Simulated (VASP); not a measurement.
A cell of ZnS (wurtzite) near equilibrium:

```xyz
4
Lattice="1.8917 -3.2766 0.0000 1.8917 3.2766 0.0000 0.0000 0.0000 6.2000" Properties=species:S:1:pos:R:3 pbc="T T T"
Zn     1.8917    -1.0922     3.1011
Zn     1.8917     1.0922     0.0011
S      1.8917    -1.0922     5.4239
S      1.8917     1.0922     2.3239
```

Calculation: PBEsol GGA, VASP's PBE PAW potentials (set 64) (plane waves; VASP).

```json
[
 {"run": "as it is", "ΔE (meV/atom)": "0.0", "σxx": "0.19", "σyy": "0.19", "σzz": "0.27", "largest shear component, with its sign (GPa)": "0.00", "gap (eV)": "2.17"},
 {"run": "after one change", "ΔE (meV/atom)": "2.1", "σxx": "0.24", "σyy": "0.21", "σzz": "0.30", "largest shear component, with its sign (GPa)": "1.15", "gap (eV)": "2.14"}
]
```
Stress is in GPa, positive when the cell is compressed; gaps are those on the k-mesh, and 0.00 means metallic.

What was changed between the two runs?
(A) shear strain γ_xz = -3.0 %
(B) isotropic strain of -3.0 %
(C) isotropic strain of -1.5 %
(D) biaxial strain of +1.5 % in the xz plane

A, shear strain γ_xz = -3.0 %

The compound is ZnS in the wurtzite structure, the high-temperature form.
